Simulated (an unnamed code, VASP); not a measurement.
# Cross-check of Ta2CF2 between VASP and the unnamed code

One calculation is typed for both programs; each brings its own data sets. How far apart do they land? Of the first pair: The structure shown is the start of the unnamed-code relaxation below; VASP solves that cell, so the two are compared at the walk's first step.

Main program and level: unnamed code; plane waves, with VASP 6.6.1 beside it; PBE.

## (1) The structure

The cell holds 5 atoms: 1 C, 2 Ta and 2 F. Cell: a = 3.100 Å, b = 3.100 Å, c = 33.200 Å, α = 90.0°, β = 90.0°, γ = 120.0°. Vacuum lies along c. The height across the vacuum is the one that the program set for its solve, not the one typed.

## (2) the unnamed code: relaxation, PBE

The unnamed code runs on its PAW soft_1 files.

The two programs are compared at the cell with which this relaxation starts, whose forces are those of its first step.

Contents of input.yaml:

```yaml
crystal:
  lattice:
    - [3.1, 0.0, 0.0]
    - [-1.55, 2.68468, 0.0]
    - [0.0, 0.0, 20.0]
  atoms:
    - { symbol: C, position: [0.0, 0.0, 0.5] }
    - { symbol: Ta, position: [0.333333, 0.666667, 0.56] }
    - { symbol: Ta, position: [0.666667, 0.333333, 0.44] }
    - { symbol: F, position: [0.666667, 0.333333, 0.6175] }
    - { symbol: F, position: [0.333333, 0.666667, 0.3825] }
  periodic: [true, true, false]
kpoints:
  mp_grid: { grid: [9, 9, 1] }
hamiltonian:
  xc: pbe
  pseudopotentials: { kind: paw, paw: { folder: soft_1 } }
scf:
  occupations: { method: gaussian, width: 0.1 }
output:
  forces: true
  stress: true
  eigenvalues: true
relax:
  adjacent_minimum: "off"
  f_tol: 0.05
  max_steps: 80
  cell: { stress_2d_tol: 0.02 }
```

Run with:

```console
$ dft run input.yaml --threads 4 --pin off --max-ram 16384MiB --backend cpu --events-out ev --progress --plain --runs-dir out
```

Numbers of over 12 decimals in the logs are rounded to 6 here.

The log of the run:

```text
Warning: crystal.periodic: the lattice vector that does not repeat stood 0.000° off the slab's normal, 20.000 Å along it as the deck builds it. The run solves the slab on a vector along the normal, 33.200 Å long, with every atom where it was (on the deck's vector they left 15.30 Å outside them, and the widest stretch free of ions among them is 1.20 Å). A fractional position that the run reports is one of the run's ce [...]
[...]
basis re-selected at this cell: Δ(F+E_penalty+E_count) = -1.253e-2 eV, ΔP = +0.329 N/m vs the last step (what re-selecting the basis moved, of the pressure what is left beyond the Pulay correction that the steps carried, after the strain that the cell walked since its last selection, with what the two solves' SCF thresholds leave and, on support functions, any second-order correction that the steps lacked; it is no m [...]
Crystal: 5 atoms, lattice volume = 295.950 Å³
Basis set: ecut = 420 eV, 5871 PW (Γ), exchange–correlation on 48×48×450 points (8 copies of the dense FFT grid, shifted against one another)
iter 1 solved again at ethr=3.35e-7 eV; its pass at ethr=3.10e-3 eV (dr2=1.47e-4 eV) is discarded
SCF iter   1: F=—  HF=-21736.456550 eV  |F-HF|=—  |Δ(HF+E_count)|=         —  Δρ=2.09e-4  dr2=1.34e-4  ethr=3.35e-7  ⟨swp⟩=4.7  Hψ=2439  notcnv=0
preconditioner: auto → LDOS  [insulator: Δε(μ)=0.274 eV  Ē_g=10.156 eV  σ=0.100 eV  W_gap=0.50  n_scr=20 (ndim 8)  ℏωp=10.6 eV  f_vac=0.776  D(μ)=0.86/eV (n_scr^D=6)  ε∞_Penn≈2.1  β→1.0]
SCF iter   2: F=—  HF=-21736.456581 eV  |F-HF|=—  |Δ(HF+E_count)|=   3.02e-5  Δρ=2.32e-4  dr2=2.27e-4  ethr=3.05e-7  ⟨swp⟩=3.6  Hψ=735  notcnv=0
SCF iter   3: F=—  HF=-21736.456524 eV  |F-HF|=—  |Δ(HF+E_count)|=   5.66e-5  Δρ=3.25e-5  dr2=3.77e-6  ethr=3.05e-7  ⟨swp⟩=2.5  Hψ=568  notcnv=0
SCF iter   4: F=—  HF=-21736.456356 eV  |F-HF|=—  |Δ(HF+E_count)|=   1.69e-4  Δρ=6.10e-6  dr2=8.13e-8  ethr=2.86e-10  ⟨swp⟩=12.9  Hψ=3014  notcnv=0
iter 5 did not close the SCF: its close was put off until two iterations running show no level that it waits for move by more than its bar (scf_convergence_deferred on its scf_iter line)
SCF iter   5: F=-21736.456356 eV  HF=-21736.456356 eV  |F-HF|=3.68e-8  |Δ(HF+E_count)|=   1.02e-7  Δρ=1.79e-6  dr2=6.82e-9  ethr=1.85e-10  ⟨swp⟩=7.2  Hψ=1904  notcnv=0
SCF iter   6: F=-21736.456356 eV  HF=-21736.456356 eV  |F-HF|=1.19e-8  |Δ(HF+E_count)|=   2.75e-8  Δρ=6.97e-7  dr2=7.29e-10  ethr=1.55e-11  ⟨swp⟩=5.7  Hψ=1638  notcnv=0
SCF 8 converged in 6 iterations: F = -21736.456356 eV  dr2 = 7.29e-10
relax step   8: F+E_penalty+E_count = -21736.45635572 eV  Δ(F+E_penalty+E_count) = +4.992e-5 eV  max|allowed force component| = 4.775e-4 eV/Å  Δτ_max = 0.0032 Å  P = +0.017 N/m  Ω = 295.950 Å³  energy of the carried Pulay correction = -2.973e-4 eV  fix = [c, alpha, beta]  reactions: c +0.000 N/m  (6 SCF iters, dr2 threshold 1.26e-7 eV, accepted)
iter 1 solved again at ethr=4.80e-8 eV; its pass at ethr=3.10e-3 eV (dr2=2.11e-5 eV) is discarded
SCF iter   1: F=—  HF=-21736.456686 eV  |F-HF|=—  |Δ(HF+E_count)|=         —  Δρ=1.53e-5  dr2=4.62e-8  ethr=4.80e-8  ⟨swp⟩=7.6  Hψ=4819  notcnv=0
preconditioner: auto → LDOS  [insulator: Δε(μ)=0.274 eV  Ē_g=10.145 eV  σ=0.100 eV  W_gap=0.50  n_scr=20 (ndim 8)  ℏωp=10.6 eV  f_vac=0.776  D(μ)=0.86/eV (n_scr^D=6)  ε∞_Penn≈2.1  β→1.0]
SCF iter   2: F=—  HF=-21736.456674 eV  |F-HF|=—  |Δ(HF+E_count)|=   1.29e-5  Δρ=4.59e-6  dr2=3.48e-8  ethr=1.05e-10  ⟨swp⟩=5.3  Hψ=1316  notcnv=0
SCF iter   3: F=—  HF=-21736.456671 eV  |F-HF|=—  |Δ(HF+E_count)|=   2.32e-6  Δρ=2.20e-6  dr2=8.50e-9  ethr=7.90e-11  ⟨swp⟩=3.2  Hψ=681  notcnv=0
SCF iter   4: F=—  HF=-21736.456673 eV  |F-HF|=—  |Δ(HF+E_count)|=   1.89e-6  Δρ=6.88e-7  dr2=7.48e-10  ethr=1.93e-11  ⟨swp⟩=3.1  Hψ=674  notcnv=0
SCF iter   5: F=—  HF=-21736.456674 eV  |F-HF|=—  |Δ(HF+E_count)|=   3.96e-7  Δρ=8.08e-8  dr2=2.34e-11  ethr=1.70e-12  ⟨swp⟩=3.3  Hψ=720  notcnv=0
iter 6 met the thresholds in force, and the SCF goes on: an eigenvalue changes by 4.35 meV, over its tolerance of 1.00 meV (output.eigenvalues, Limitations)
SCF iter   6: F=-21736.456674 eV  HF=-21736.456674 eV  |F-HF|=1.48e-8  |Δ(HF+E_count)|=   4.06e-8  Δρ=2.45e-8  dr2=7.11e-13  ethr=1.00e-12  ⟨swp⟩=18.8  Hψ=2999  notcnv=0
SCF iter   7: F=-21736.456674 eV  HF=-21736.456674 eV  |F-HF|=4.91e-10  |Δ(HF+E_count)|=   1.44e-8  Δρ=7.44e-9  dr2=9.72e-14  ethr=1.00e-12  ⟨swp⟩=8.5  Hψ=2151  notcnv=0
SCF 9 converged in 7 iterations: F = -21736.456674 eV  dr2 = 9.72e-14
relax step   9: F+E_penalty+E_count = -21736.45667356 eV  Δ(F+E_penalty+E_count) = -3.178e-4 eV  max|allowed force component| = 5.156e-4 eV/Å  Δτ_max = 0.0000 Å  P = +0.019 N/m  Ω = 295.950 Å³  fix = [c, alpha, beta]  reactions: c +0.000 N/m  stress off target by 1.93e-2 N/m on what of the cell is left free  SCF on the basis re-selected at this cell (its energy is not comparable with the rows above)  (7 SCF iters)
basis re-selected at this cell: Δ(F+E_penalty+E_count) = -3.178e-4 eV, ΔP = +0.003 N/m vs the last step (what re-selecting the basis moved, of the pressure what is left beyond the Pulay correction that the steps carried, after the strain that the cell walked since its last selection, with what the two solves' SCF thresholds leave and, on support functions, any second-order correction that the steps lacked; it is no m [...]
SCF converged after 7 iterations
an eigenvalue changed by more than its tolerance at an iteration that met the thresholds in force, so the SCF went on 1 time: the last check found none over its tolerance
Free energy (F): -21736.456674 eV
Harris-Foulkes:  -21736.456674 eV  (|F-HF|=4.91e-10)
Internal energy: -21736.452372 eV  (E = F + TS)
E sigma→0 (E₀):  -21736.454523 eV
Entropy (-TS):   -0.004302 eV (-0.860 meV/atom)
Fermi energy:    -3.878655 eV
--- Per-component energies (eV) ---
  E_band       = -1139.552485
  E_kinetic    = 1272.102610
  E_local      = -127180.542367  (includes V_loc(G=0)·N_el)
  E_nonlocal   = 175.608920
  E_hartree    = 62838.232194
  E_xc         = -844.746020
  E_vxc        = -724.450729  (∫ρ·V_xc dr)
  E_paw        = -17118.801262  (= ΣΔE_a)
  E_vpaw       = -358.736885  (= ΣTr[D̂ρ^β])
  E_aug_tail   = 0.001603  (compensation charges beyond the density's cutoff)
  E_ewald      = 59121.691950
  E_smearing   = -0.004302  (= −TS)
  E_closure    = -0.000000  (closes the sum)
  Σ components = -21736.456674   (vs F -21736.456674, Δ=0.00e0)
--- Forces (eV/Å), atoms counted from 1 ---
  atom   1  C      0.00000000     0.00000000     0.00000000
  atom   2  Ta     0.00000000     0.00000000    -0.00051563
  atom   3  Ta    -0.00000000    -0.00000000     0.00051563
  atom   4  F      0.00000000     0.00000000     0.00043546
  atom   5  F      0.00000000     0.00000000    -0.00043546
  max |Σ_I F_I| component: 1.85e-17 eV/Å
--- 2D stress c σ (N/m, compression-positive) ---
        0.019339       0.000000      -0.000000
       -0.000000       0.019339      -0.000000
       -0.000000      -0.000000       0.000000
  P = ½ c Tr σ = 0.0193 N/m
--- Band table (eV; the first three rows and the last of 12) ---
  k-point 0: bands = ["-73.0817", "-73.0004", "-40.1013", "-39.4613", "-39.4613", "-39.3888", "-39.3214", "-39.3214", "-29.7990", "-29.7620", "-17.5604", "-12.9930", "-11.5147", "-11.5147", "-11.2407", "-11.1384", "-11.1384", "-9.6388", "-8.9796", "-8.9796", "-5.5882", "-5.5882", "-4.3168", "-3.2763", "-2.4702", "-2.4702", "-2.3860", "-1.7600 (-1.7600°)", "-1.7600 (-1.7600°)", "-0.5030 (-0.5040°)", "-0.0311", "0.3857"]
  k-point 1: bands = ["-73.0767", "-72.9997", "-40.0821", "-39.5663", "-39.4851", "-39.3742", "-39.3455", "-39.3232", "-29.7773", "-29.7486", "-17.4199", "-12.7669", "-11.7989", "-11.4635", "-11.3414", "-11.1541", "-11.0495", "-9.5626", "-9.3155", "-9.0302", "-5.9658", "-5.3107", "-4.2647", "-2.9191", "-2.6506", "-2.5477", "-2.4542", "-1.4992 (-1.4992°)", "-1.1737 (-1.1737°)", "-0.0783 (-0.0820°)", "0.2276", "0.7084"]
  k-point 2: bands = ["-73.0633", "-72.9985", "-40.0408", "-39.7471", "-39.5400", "-39.4809", "-39.3346", "-39.3329", "-29.7276", "-29.7162", "-17.0711", "-12.3358", "-11.9104", "-11.7119", "-11.3828", "-11.3314", "-11.2065", "-9.7086", "-9.4179", "-9.0667", "-6.6810", "-4.5534", "-4.1521", "-3.0789", "-2.4475", "-2.1950", "-1.6393", "-1.0075 (-1.0075°)", "-0.1730 (-0.1730°)", "0.7279 (0.7208°)", "1.0163", "1.4949"]
  k-point 11: bands = ["-73.0133", "-73.0133", "-39.9413", "-39.9413", "-39.9065", "-39.5514", "-39.4196", "-39.4196", "-29.6345", "-29.6345", "-16.2394", "-12.0194", "-11.9747", "-11.9140", "-11.9140", "-11.4256", "-11.4256", "-9.9259", "-9.9259", "-8.8314", "-4.9936", "-4.5184", "-4.5184", "-1.7473", "-1.7220", "-1.7220", "0.2099", "0.2099", "2.2141", "2.5199", "3.5221", "3.5221"]
  ° read free of the cell's end (the report's vacuum.weakly_bound_levels)
--- Relaxed structure (7 steps of the walk, 7 accepted, 2 SCFs on fresh bases) ---
  F+E_penalty+E_count = -21736.45667356 eV   max|allowed force component| = 5.156e-4 eV/Å   (the final SCF, on the basis selected at the relaxed cell)
  cell:  # Å, volume = 295.9498 Å³
    - [3.208298, 0, 0]
    - [-1.604149, 2.778467, 0]
    - [0, 0, 33.2]
  atoms:
    - { symbol: C, position: [0, 0, 0.301205] }
    - { symbol: Ta, position: [0.333333, 0.666667, 0.333905] }
    - { symbol: Ta, position: [0.666667, 0.333333, 0.268505] }
    - { symbol: F, position: [0.666667, 0.333333, 0.376058] }
    - { symbol: F, position: [0.333333, 0.666667, 0.226352] }
```

Wall time 30 s (4 threads of Arm Neoverse V1, shared host); peak memory 0.68 GiB.

## (3) VASP: single point, PBE, start cell, pair 1

The same cell, functional, mesh and smearing now go to VASP, with its own data sets.

Lines of VASP's logs that name or quote its potential files are left out.

Contents of INCAR:

```
SYSTEM = Ta2CF2
PREC = Accurate
ENCUT = 520
EDIFF = 1E-06
NELM = 120
ISMEAR = 0
SIGMA = 0.1
LREAL = .FALSE.
ALGO = Normal
GGA = PE
NBANDS = 26
LASPH = .TRUE.
LORBIT = 11
LWAVE = .FALSE.
LCHARG = .FALSE.
ISIF = 2
LDIPOL = .TRUE.
IDIPOL = 3
DIPOL = 0.5 0.5 0.301
LVHAR = .TRUE.
GGA_COMPAT = .FALSE.
NELMDL = -8
KPAR = 2
```

Contents of POSCAR:

```
Ta2CF2
1.0
    3.1000010000      0.0000000000      0.0000000000
   -1.5500000000      2.6846790000      0.0000000000
    0.0000000000      0.0000000000     33.2000000000
C Ta F
1 2 2
Direct
    0.0000000000      0.0000000000      0.3012048193
    0.3333332258      0.6666666667      0.3373493976
    0.6666664516      0.3333333333      0.2650602410
    0.6666664516      0.3333333333      0.3719879518
    0.3333332258      0.6666666667      0.2304216867
```

Contents of KPOINTS:

```
Automatic mesh
0
Gamma
9 9 1
0 0 0
```

The projector-augmented-wave data sets are C, Ta_pv and F (PBE family, release 64).

Run with:

```console
$ mpirun -np 2 vasp_std
```

The log of the run:

```text
[banner, memory and clock lines left out]
running    2 mpi-ranks, on    1 nodes
 distrk:  each k-point on    1 cores,    2 groups
 distr:  one band on    1 cores,    1 groups

 POSCAR found type information on POSCAR C TaF
 POSCAR found :  3 types and       5 ions
 LDA part: xc-table for (Slater+PW92), standard interpolation
 POSCAR, INCAR and KPOINTS ok, starting setup
 FFT: planning ... GRIDC
 FFT: planning ... GRID_SOFT
 FFT: planning ... GRID
 WAVECAR not read
 entering main loop
       N       E                     dE             d eps       ncg     rms          rms(c)
DAV:   1     0.383012820862E+03    0.38301E+03   -0.20244E+04   752   0.124E+03
DAV:   2    -0.805860112219E+01   -0.39107E+03   -0.38416E+03   802   0.324E+02
DAV:   3    -0.492945745699E+02   -0.41236E+02   -0.40998E+02   808   0.106E+02
DAV:   4    -0.501650732139E+02   -0.87050E+00   -0.86520E+00   790   0.163E+01
DAV:   5    -0.501823767302E+02   -0.17304E-01   -0.17232E-01   832   0.219E+00
DAV:   6    -0.501828869269E+02   -0.51020E-03   -0.50906E-03   824   0.362E-01
DAV:   7    -0.501829020955E+02   -0.15169E-04   -0.15163E-04   824   0.629E-02
DAV:   8    -0.501829027080E+02   -0.61248E-06   -0.61264E-06   704   0.128E-02    0.354E+01
DAV:   9    -0.430361583698E+02    0.71467E+01   -0.37874E+01   758   0.336E+01    0.147E+01
DAV:  10    -0.428666008617E+02    0.16956E+00   -0.14487E+00   798   0.759E+00    0.555E+00
DAV:  11    -0.428010149261E+02    0.65586E-01   -0.22223E-01   836   0.253E+00    0.552E-01
DAV:  12    -0.427939781466E+02    0.70368E-02   -0.33342E-02   790   0.862E-01    0.261E-01
DAV:  13    -0.427909186868E+02    0.30595E-02   -0.41828E-03   846   0.395E-01    0.998E-02
DAV:  14    -0.427902291294E+02    0.68956E-03   -0.12466E-03   854   0.178E-01    0.584E-02
[...]
DAV:  18    -0.427924878563E+02   -0.14246E-03   -0.21895E-05   726   0.242E-02    0.576E-03
DAV:  19    -0.427926146928E+02   -0.12684E-03   -0.17886E-05   704   0.116E-02    0.554E-03
DAV:  20    -0.427926933167E+02   -0.78624E-04   -0.18528E-05   680   0.148E-02    0.246E-03
DAV:  21    -0.427927130541E+02   -0.19737E-04   -0.23291E-06   570   0.630E-03    0.152E-03
DAV:  22    -0.427927331769E+02   -0.20123E-04   -0.28096E-06   552   0.340E-03    0.844E-04
DAV:  23    -0.427927429385E+02   -0.97615E-05   -0.14139E-06   536   0.217E-03    0.488E-04
DAV:  24    -0.427927451698E+02   -0.22313E-05   -0.16871E-07   516   0.127E-03    0.194E-04
DAV:  25    -0.427927458800E+02   -0.71019E-06   -0.25824E-08   460   0.435E-04
   1 F= -.42792746E+02 E0= -.42785355E+02  d E =-.147821E-01
```

Parts of OUTCAR (step 3):

```text
ion  position               nearest neighbor table
   1  0.000  0.000  0.301-   2 2.15   3 2.15   2 2.15   3 2.15   3 2.15   2 2.15
   2  0.333  0.667  0.337-   4 2.13   4 2.13   4 2.13   1 2.15   1 2.15   1 2.15   3 2.99   3 2.99
                             3 2.99
   3  0.667  0.333  0.265-   5 2.13   5 2.13   5 2.13   1 2.15   1 2.15   1 2.15   2 2.99   2 2.99
                             2 2.99
   4  0.667  0.333  0.372-   2 2.13   2 2.13   2 2.13
   5  0.333  0.667  0.230-   3 2.13   3 2.13   3 2.13

  LATTYP: Found a hexagonal cell.
 ALAT       =     3.1000010000
 C/A-ratio  =    10.7096739646

 Subroutine GETGRP returns: Found 12 space group operations
 (whereof  6 operations were pure point group operations)

The static configuration has the point symmetry C_3v.
 The point group associated with its full space group is D_3d.

 Found     12 irreducible k-points:

   k-points           NKPTS =     12   k-points in BZ     NKDIM =     12   number of bands    NBANDS=     26

   dimension x,y,z NGX =    24 NGY =   24 NGZ =  250
   dimension x,y,z NGXF=    48 NGYF=   48 NGZF=  500

   ENCUT  =  520.0 eV  38.22 Ry    6.18 a.u.   5.76  5.76 61.73*2*pi/ulx,y,z

   NELECT =      40.0000    total number of electrons

 k-points in reciprocal lattice and weights: Automatic mesh
   0.00000000  0.00000000  0.00000000       0.012
   0.11111111  0.00000000  0.00000000       0.074
   0.22222222 -0.00000000  0.00000000       0.074
   0.33333333  0.00000000  0.00000000       0.074
   0.44444444 -0.00000000  0.00000000       0.074
   0.11111111  0.11111111  0.00000000       0.074
   0.22222222  0.11111111  0.00000000       0.148
   0.33333333  0.11111111  0.00000000       0.148
   0.44444444  0.11111111  0.00000000       0.074
   0.22222222  0.22222222  0.00000000       0.074
   0.33333333  0.22222222  0.00000000       0.148
   0.33333333  0.33333333  0.00000000       0.025

 dipolmoment           0.000000      0.000000     -0.000006 electrons x Angstroem

 average (electrostatic) potential at core
       1 -55.7787       2 -44.3684       3 -44.3684       4 -84.3063       5 -84.3062

 E-fermi :   0.1206

 k-point     1 :       0.0000    0.0000    0.0000
  band No.  band energies     occupation
    ...
     18      -4.5587      2.00000
     19      -1.5438      2.00000
     20      -1.5438      2.00000
     21      -1.3582      2.00000
     22      -0.0419      1.97848
     23       0.3372      0.00220
     24       1.1043      0.00000
     25       1.1043      0.00000
     26       1.4844      0.00000

 k-point     2 :       0.1111    0.0000    0.0000
  band No.  band energies     occupation
    ...
     18      -4.6777      2.00000
     19      -1.9959      2.00000
     20      -1.1873      2.00000
     21      -1.0894      2.00000
     22       0.1458      0.72248
     23       0.3050      0.00914
     24       1.2516      0.00000
     25       1.2816      0.00000
     26       1.5005      0.00000

 k-point     3 :       0.2222   -0.0000    0.0000
  band No.  band energies     occupation
    ...
     17      -5.8787      2.00000
     18      -4.8373      2.00000
     19      -2.8722      2.00000
     20      -0.4454      2.00000
     21      -0.2784      2.00000
     22       0.3356      0.00237
     23       0.6778      0.00000
     24       1.5236      0.00000
     25       1.7431      0.00000
     26       2.1282      0.00000

  Total       10.1959979     10.1959932      3.1761926      0.0000019      0.0000000     -0.0000000
  in kB       59.1218530     59.1218258     18.4172649      0.0000110      0.0000000     -0.0000000
  external PRESSURE =      45.5536479 kB  Pullay stress =       0.0000000 kB

  energy-cutoff  :      520.00
  volume of cell :      276.31
      direct lattice vectors                 reciprocal lattice vectors
     3.100001000  0.000000000  0.000000000     0.322580541  0.186241945  0.000000000
    -1.550000000  2.684679000  0.000000000     0.000000000  0.372484010  0.000000000
     0.000000000  0.000000000 33.200000000     0.000000000  0.000000000  0.030120482

 POSITION                                       TOTAL-FORCE (eV/Angst)
 -----------------------------------------------------------------------------------
      0.00000      0.00000     10.00000         0.000000      0.000000     -0.000000
     -0.00000      1.78979     11.20000        -0.000000      0.000000     -6.140720
      1.55000      0.89489      8.80000         0.000000     -0.000000      6.140720
      1.55000      0.89489     12.35000        -0.000000      0.000000      3.833183
     -0.00000      1.78979      7.65000        -0.000000      0.000000     -3.833183
 -----------------------------------------------------------------------------------
    total drift:                                0.001981      0.000000     -0.000404

  FREE ENERGIE OF THE ION-ELECTRON SYSTEM (eV)
  ---------------------------------------------------
  free  energy   TOTEN  =       -42.7927458800 eV

  energy  without entropy=      -42.7779637604  energy(sigma->0) =      -42.78535482

 vacuum level on the upper side and lower side of the slab         2.074         2.074

 total charge
# of ion       s       p       d       tot
------------------------------------------
    1        0.865   1.635   0.000   2.499
    2        0.282   6.211   2.549   9.042
    3        0.282   6.211   2.549   9.042
    4        1.743   4.402   0.000   6.145
    5        1.743   4.402   0.000   6.145
--------------------------------------------------
tot          4.915  22.861   5.098  32.874

[... 3 further parts left out ...]
```

The run ends at a pressure of 4.56 GPa, with forces up to 6.1 eV/Å.

## (4) Comparison

Known differences besides the potentials themselves: the unnamed code cuts the interaction across the vacuum, VASP repeats the sheet with a dipole correction (LDIPOL); the data sets hold 44 valence electrons in the unnamed code (on its PAW soft_1 files) and 40 in VASP; the unnamed code takes its cutoff from its data sets, VASP runs at 520 eV. Total energies have different zeros and are not compared.

Forces (eV/Å; atoms numbered as in POSCAR):

```tsv
atom	unnamed code x, y, z	VASP x, y, z
C1	0.000, 0.000, 0.000	0.000, 0.000, 0.000
Ta2	0.000, 0.000, -6.101	0.000, 0.000, -6.141
Ta3	0.000, 0.000, 6.101	0.000, 0.000, 6.141
F4	0.000, 0.000, 3.757	0.000, 0.000, 3.833
F5	0.000, 0.000, -3.757	0.000, 0.000, -3.833
```

The forces differ by 31 meV/Å r.m.s., which is 1.2 % of the r.m.s. force of 2.643 eV/Å (both taken over all components). Where the cell holds vacuum, a pressure given here is an average over it and none of the material.

## (5) the unnamed code: relaxation, PBE

This run makes the geometry at which the two programs are then compared.

The structure compared here is the end of the unnamed-code relaxation.

This is the run of step 2 again, met here at its other cell.

[end of part 1 of 2]

[Lines on the potential files, build, host, timing and source positions are cut from VASP's logs without a mark.]

[Logs are printed without paths, hosts, clocks, repeated set-up lines and the standing remarks that a program may print on its own settings, such as how far it seeks lower states.]

[Hosts, paths, dates, database ids (printed as entryN), source tags and the programs' standing remarks are cut or masked in the printed files.]

[VASP runs that did not converge can be left out without a line of their own.]
